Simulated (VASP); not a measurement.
# TaNbO6 (Fm-3m) in VASP: notebook

Runs on TaNbO6. Level: PBEsol. Tasks: single point, relaxation of volume and atoms at fixed shape.

All numbers are computed with VASP 6.6.1; they aren't measurements. Logs are shortened: lines on timing, memory, paths and dates and some standing lists are left out, and cuts for length are marked.

**1. The cell of the first run**

Symmetry: Fm-3m, No. 225, cubic system. Conventional cell: a = 7.842 Å, b = 7.842 Å, c = 7.842 Å, α = 90.00°, β = 90.00°, γ = 90.00°. Ta (site symmetry m-3m) has 6 O at 1.96 Å within 2.6 Å. Nb (site symmetry m-3m) has 6 O at 1.96 Å within 2.6 Å. Within 2.6 Å of O (site symmetry 4mm) lie 1 Nb at 1.96 Å and 1 Ta at 1.96 Å.

**2. Single point, PBEsol**

Contents of INCAR:

```
  PREC = Accurate
  ENCUT = 520
  EDIFF = 1E-6
  ISMEAR = -1
  SIGMA = 0.05
  LREAL = F
  LASPH = T
  NELM = 60
  ALGO = Normal
  ISIF = 2
  LWAVE = F
  LCHARG = F
  GGA = PS
  NBANDS = 40
```

Contents of KPOINTS:

```
Automatic mesh
0
Gamma
  5 5 5
```

Contents of POSCAR:

```
TaNbO6
1.0
    5.5450560903      0.0000000000      0.0000000000
    2.7725280452      4.8021594396      0.0000000000
    2.7725280452      1.6007198132      4.5275193388
Ta Nb O
1 1 6
Direct
    0.5000000000      0.5000000000      0.5000000000
    0.0000000000      0.0000000000      0.0000000000
    0.7501906220      0.2498093780      0.2498093780
    0.2498093780      0.7501906220      0.7501906220
    0.2498093780      0.7501906220      0.2498093780
    0.7501906220      0.2498093780      0.7501906220
    0.2498093780      0.2498093780      0.7501906220
    0.7501906220      0.7501906220      0.2498093780
```

Potentials or basis: VASP PAW PBE potentials, release 64 (Ta_pv, Nb_sv, O).

Run with:

```console
> cat potpaw_PBE.64/Ta_pv/POTCAR potpaw_PBE.64/Nb_sv/POTCAR potpaw_PBE.64/O/POTCAR > POTCAR
> mpirun -np 1 vasp_std > vasp.out
```

OUTCAR:

```text
PREC = Accurate
   ENCUT = 520
   EDIFF = 1E-6
   ISMEAR = -1
   LREAL = F
   LASPH = T
   NELM = 60
   ISIF = 2
   GGA = PS

 ion  position               nearest neighbor table
   1  0.500  0.500  0.500-   3 1.96   4 1.96   5 1.96   6 1.96   7 1.96   8 1.96
   2  0.000  0.000  0.000-   3 1.96   4 1.96   5 1.96   6 1.96   7 1.96   8 1.96
   3  0.750  0.250  0.250-   2 1.96   1 1.96
   4  0.250  0.750  0.750-   2 1.96   1 1.96
   5  0.250  0.750  0.250-   2 1.96   1 1.96
   6  0.750  0.250  0.750-   2 1.96   1 1.96
   7  0.250  0.250  0.750-   2 1.96   1 1.96
   8  0.750  0.750  0.250-   2 1.96   1 1.96

  LATTYP: Found a face centered cubic cell.
 ALAT       =     7.8418935270

  Lattice vectors:

 A1 = (   5.5450560903,   0.0000000000,   0.0000000000)
 A2 = (   2.7725280452,   4.8021594396,   0.0000000000)
 A3 = (   2.7725280452,   1.6007198132,   4.5275193388)

Analysis of symmetry for initial positions (statically):
=====================================================================
 Subroutine PRICEL returns:
 Original cell was already a primitive cell.

 Routine SETGRP: Setting up the symmetry group for a
 face centered cubic supercell.

 Subroutine GETGRP returns: Found 48 space group operations
 (whereof 48 operations were pure point group operations)
 out of a pool of 48 trial point group operations.

The static configuration has the point symmetry O_h .

Analysis of symmetry for dynamics (positions and initial velocities):
=====================================================================
 Subroutine PRICEL returns:
 Original cell was already a primitive cell.

 Routine SETGRP: Setting up the symmetry group for a
 face centered cubic supercell.

 Subroutine GETGRP returns: Found 48 space group operations
 (whereof 48 operations were pure point group operations)
 out of a pool of 48 trial point group operations.

The dynamic configuration has the point symmetry O_h .

 Subroutine INISYM returns: Found 48 space group operations
 (whereof 48 operations are pure point group operations),
 and found     1 'primitive' translations

----------------------------------------------------------------------------------------

                                     Primitive cell

  volume of cell :     120.5599

  direct lattice vectors                    reciprocal lattice vectors
     5.545056090  0.000000000  0.000000000     0.180340827 -0.104119825 -0.073623834
     2.772528045  4.802159440  0.000000000     0.000000000  0.208239650 -0.073623834
     2.772528045  1.600719813  4.527519339     0.000000000  0.000000000  0.220871503

  length of vectors
     5.545056090  5.545056090  5.545056090     0.220871503  0.220871503  0.220871503

  position of ions in fractional coordinates (direct lattice)
     0.500000000  0.500000000  0.500000000
     0.000000000  0.000000000  0.000000000
     0.750190622  0.249809378  0.249809378
     0.249809378  0.750190622  0.750190622
     0.249809378  0.750190622  0.249809378
     0.750190622  0.249809378  0.750190622
     0.249809378  0.249809378  0.750190622
     0.750190622  0.750190622  0.249809378

  ion indices of the primitive-cell ions
   primitive index   ion index
                 1           1
                 2           2
                 3           3
                 4           4
                 5           5
                 6           6
                 7           7
                 8           8

----------------------------------------------------------------------------------------

 KPOINTS: Automatic mesh

Automatic generation of k-mesh.
 Grid dimensions read from file:
 generate k-points for:    5    5    5

 Generating k-lattice:

  Cartesian coordinates                     Fractional coordinates (reciprocal lattice)
     0.036068165 -0.020823965 -0.014724767     0.200000000  0.000000000  0.000000000
     0.000000000  0.041647930 -0.014724767     0.000000000  0.200000000  0.000000000
     0.000000000  0.000000000  0.044174301     0.000000000  0.000000000  0.200000000

  Length of vectors
     0.044174301  0.044174301  0.044174301

  Shift w.r.t. Gamma in fractional coordinates (k-lattice)
     0.000000000  0.000000000  0.000000000

 Subroutine IBZKPT returns following result:
 ===========================================

 Found     10 irreducible k-points:

 Following reciprocal coordinates:
            Coordinates               Weight
  0.000000  0.000000  0.000000      1.000000
  0.200000  0.000000  0.000000      8.000000
  0.400000 -0.000000  0.000000      8.000000
  0.200000  0.200000  0.000000      6.000000
  0.400000  0.200000  0.000000     24.000000
 -0.400000  0.200000  0.000000     24.000000
 -0.200000  0.200000 -0.000000     12.000000
  0.400000  0.400000  0.000000      6.000000
 -0.400000  0.400000  0.000000     12.000000
 -0.400000  0.400000  0.200000     24.000000
   k-points           NKPTS =     10   k-points in BZ     NKDIM =     10   number of bands    NBANDS=     40
   number of dos      NEDOS =    301   number of ions     NIONS =      8
   total plane-waves  NPLWV =  74088
   dimension x,y,z NGX =    42 NGY =   42 NGZ =   42
   dimension x,y,z NGXF=    84 NGYF=   84 NGZF=   84
   ions per type =               1   1   6
   NGX,Y,Z   is equivalent  to a cutoff of  12.59, 12.59, 12.59 a.u.
   NGXF,Y,Z  is equivalent  to a cutoff of  25.18, 25.18, 25.18 a.u.
 SYSTEM =  unknown system
   PREC   = accura    normal or accurate (medium, high low for compatibility)
   ISTART =      0    job   : 0-new  1-cont  2-samecut
   ICHARG =      2    charge: 1-file 2-atom 10-const
   ISPIN  =      1    spin polarized calculation?
   LNONCOLLINEAR =      F non collinear calculations
   LSORBIT =      F    spin-orbit coupling
   LASPH  =      T    aspherical Exc in radial PAW
   ENCUT  =  520.0 eV  38.22 Ry    6.18 a.u.  10.31 10.31 10.31*2*pi/ulx,y,z
   NELM   =     60;   NELMIN=  2; NELMDL= -5     # of ELM steps
   EDIFF  = 0.1E-05   stopping-criterion for ELM
   LREAL  =      F    real-space projection
   EDIFFG = 0.1E-04   stopping-criterion for IOM
   NSW    =      0    number of steps for IOM
   IBRION =     -1    ionic relax: 0-MD 1-quasi-New 2-CG
   NFREE  =      0    steps in history (QN), initial steepest desc. (CG)
   ISIF   =      2    stress and relaxation
   ISYM   =      2    0-nonsym 1-usesym 2-fastsym
   POTIM  = 0.5000    time-step for ionic-motion
   TEBEG  =    0.0;   TEEND  =   0.0 temperature during run
   PSTRESS=    0.0 pullay stress
   NELECT =      60.0000    total number of electrons
   NUPDOWN=      -1.0000    fix difference up-down
   EMIN   =  10.00;   EMAX   =-10.00  energy-range for DOS
   EFERMI =   0.00;   METHOD = LEGACY
   ISMEAR =    -1;   SIGMA  =   0.05  broadening in eV -4-tet -1-fermi 0-gaus
   EFERMI_NEDOS =   21; number of points for ismear=-14 and -15
   IALGO  =     38    algorithm
   IMIX   =      4    mixing-type and parameters
     AMIX     =   0.40;   BMIX     =  1.00
     AMIX_MAG =   1.60;   BMIX_MAG =  1.00
  volume/ion in A,a.u.               =      15.07       101.70
  Fermi-wavevector in a.u.,A,eV,Ry     =   1.297351  2.451639 22.900248  1.683121
  Thomas-Fermi vector in A             =   2.428749
   LORBIT       =      0    0 simple, 1 ext, 2 COOP (PROOUT), +10 PAW based schemes
   GGA     = PS    functional components
   LHFCALC =     F    Hartree Fock is set to
   AEXX    =    0.0000 exact exchange contribution
   IVDW    =     0    specifies the selected vdW correction
   LEPSILON=     F    determine dielectric tensor
   LRPA    =     F    only Hartree local field effects (RPA)
 non-spin polarized calculation
  energy-cutoff  :      520.00
  volume of cell :      120.56
 maximum number of plane-waves:      3287
 NGX is ok and might be reduce to    42
   NGX = 21   NGY = 21   NGZ = 21

 number of electron      60.0000011 magnetization

 Free energy of the ion-electron system (eV)
  ---------------------------------------------------
  ext. energy  EPLUGINS =         0.00000000
  ---------------------------------------------------
  free energy    TOTEN  =       -72.08640187 eV

  energy without entropy =      -72.04133976  energy(sigma->0) =      -72.06387082

 E-fermi :  -0.0649     XC(G=0):  -9.3897

 val. band max:       -0.0739404227   @ k =   0.4000  -0.0000   0.0000
 cond. band min:      -0.0164131072   @ k =   0.2000   0.2000   0.0000
 fundamental gap:      0.0575273155
 Fermi energy:        -0.0648749503

 k-point     1 :       0.0000    0.0000    0.0000
  band No.  band energies     occupation
      1     -54.2320      2.00000
      2     -33.5917      2.00000
      3     -33.5917      2.00000
      4     -33.5917      2.00000
      5     -30.4671      2.00000
      6     -30.4671      2.00000
[... 32 lines left out ...]
     39       6.9402      0.00000
     40       6.9756      0.00000

 k-point     2 :       0.2000    0.0000    0.0000
  band No.  band energies     occupation
      1     -54.2320      2.00000
      2     -33.5916      2.00000
      3     -33.5914      2.00000
      4     -33.5914      2.00000
      5     -30.4685      2.00000
      6     -30.4680      2.00000
[... 32 lines left out ...]
     39       7.5956      0.00000
     40       7.5956      0.00000

 k-point     3 :       0.4000   -0.0000    0.0000
  band No.  band energies     occupation
      1     -54.2319      2.00000
      2     -33.5916      2.00000
      3     -33.5910      2.00000
      4     -33.5910      2.00000
      5     -30.4707      2.00000
      6     -30.4694      2.00000
[... 32 lines left out ...]
     39       9.0096      0.00000
     40       9.0097      0.00000

 k-point     4 :       0.2000    0.2000    0.0000
  band No.  band energies     occupation
      1     -54.2319      2.00000
      2     -33.5918      2.00000
      3     -33.5918      2.00000
      4     -33.5911      2.00000
      5     -30.4698      2.00000
      6     -30.4671      2.00000
[... 32 lines left out ...]
     39       7.4980      0.00000
     40       8.3668      0.00000

 k-point     5 :       0.4000    0.2000    0.0000
  band No.  band energies     occupation
      1     -54.2319      2.00000
      2     -33.5918      2.00000
      3     -33.5916      2.00000
      4     -33.5913      2.00000
      5     -30.4700      2.00000
      6     -30.4683      2.00000
[... 32 lines left out ...]
     39       8.3713      0.00000
     40       9.1957      0.00000

 k-point     6 :      -0.4000    0.2000    0.0000
  band No.  band energies     occupation
      1     -54.2319      2.00000
      2     -33.5919      2.00000
      3     -33.5914      2.00000
      4     -33.5911      2.00000
      5     -30.4704      2.00000
      6     -30.4694      2.00000
[... 32 lines left out ...]
     39       9.0107      0.00000
     40       9.4029      0.00000

 k-point     7 :      -0.2000    0.2000   -0.0000
  band No.  band energies     occupation
      1     -54.2319      2.00000
      2     -33.5920      2.00000
      3     -33.5913      2.00000
      4     -33.5910      2.00000
      5     -30.4703      2.00000
      6     -30.4694      2.00000
[... 32 lines left out ...]
     39       8.2484      0.00000
     40       9.0047      0.00000

 k-point     8 :       0.4000    0.4000    0.0000
  band No.  band energies     occupation
      1     -54.2319      2.00000
      2     -33.5922      2.00000
      3     -33.5921      2.00000
      4     -33.5921      2.00000
      5     -30.4684      2.00000
      6     -30.4673      2.00000
[... 32 lines left out ...]
     39       8.2956      0.00000
     40       9.0521      0.00000

 k-point     9 :      -0.4000    0.4000    0.0000
  band No.  band energies     occupation
      1     -54.2319      2.00000
      2     -33.5925      2.00000
      3     -33.5919      2.00000
      4     -33.5918      2.00000
      5     -30.4684      2.00000
      6     -30.4681      2.00000
[... 32 lines left out ...]
     39       7.9890      0.00000
     40       9.8073      0.00000

 k-point    10 :      -0.4000    0.4000    0.2000
  band No.  band energies     occupation
      1     -54.2319      2.00000
      2     -33.5922      2.00000
      3     -33.5920      2.00000
      4     -33.5912      2.00000
      5     -30.4699      2.00000
      6     -30.4683      2.00000
[... 32 lines left out ...]
     39       8.4682      0.00000
     40       9.4342      0.00000

------------------------ aborting loop because EDIFF is reached ----------------------------------------

  FORCE on cell =-STRESS in cart. coord.  units (eV):
  Direction    XX          YY          ZZ          XY          YZ          ZX
  --------------------------------------------------------------------------------------
  -------------------------------------------------------------------------------------
  Total        0.0789737      0.0789737      0.0789737      0.0000000     -0.0000000      0.0000000
  in kB        1.0495191      1.0495191      1.0495191      0.0000000     -0.0000000      0.0000000
  external PRESSURE =       1.0495191 kB  Pullay stress =       0.0000000 kB

 VOLUME and BASIS-vectors are now :
 -----------------------------------------------------------------------------
  energy-cutoff  :      520.00
  volume of cell :      120.56
      direct lattice vectors                 reciprocal lattice vectors
     5.545056090  0.000000000  0.000000000     0.180340827 -0.104119825 -0.073623834
     2.772528045  4.802159440  0.000000000     0.000000000  0.208239650 -0.073623834
     2.772528045  1.600719813  4.527519339     0.000000000  0.000000000  0.220871503

 POSITION                                       TOTAL-FORCE (eV/Angst)
 -----------------------------------------------------------------------------------
      5.54506      3.20144      2.26376        -0.000000      0.000000      0.000000
      0.00000      0.00000      0.00000        -0.000000      0.000000      0.000000
      5.54506      1.59950      1.13102        -0.000000     -0.073943     -0.052286
      5.54506      4.80338      3.39650         0.000000      0.073943      0.052286
      4.15774      4.00241      1.13102        -0.064037      0.036972     -0.052286
      6.93238      2.40047      3.39650         0.064037     -0.036972      0.052286
      4.15774      2.40047      3.39650        -0.064037     -0.036972      0.052286
      6.93238      4.00241      1.13102         0.064037      0.036972     -0.052286
 -----------------------------------------------------------------------------------
    total drift:                               -0.000000     -0.000000     -0.000000

  FREE ENERGIE OF THE ION-ELECTRON SYSTEM (eV)
  ---------------------------------------------------
  free  energy   TOTEN  =       -72.0864018738 eV

  energy  without entropy=      -72.0413397634  energy(sigma->0) =      -72.06387082
```

Wall time 40 s (1 thread of Intel Xeon 6975P-C (Granite Rapids), shared host); peak memory 0.27 GiB.

What came out:

```yaml
Free_energy: -72.0864 eV
Pressure: 0.1 GPa
Largest_force: 0.091 eV/Å
Band_gap_on_the_k_mesh: zero (bands 30 and 31 overlap by 0.47 eV)
```

Forces on the atoms (eV/Å):
```
Ta   0.000  0.000  0.000
Nb   0.000  0.000  0.000
O    0.000 -0.074 -0.052
O    0.000  0.074  0.052
O   -0.064  0.037 -0.052
O    0.064 -0.037  0.052
O   -0.064 -0.037  0.052
O    0.064  0.037 -0.052
```

Caveat: the PAW data sets were made with another functional, which shifts forces and pressure a little; spin-orbit coupling is left out, which moves the levels of the heavy elements.

(Part 1 of 2 ends here.)

The gap in the log of VASP goes by the Fermi energy; the results here count the filled bands.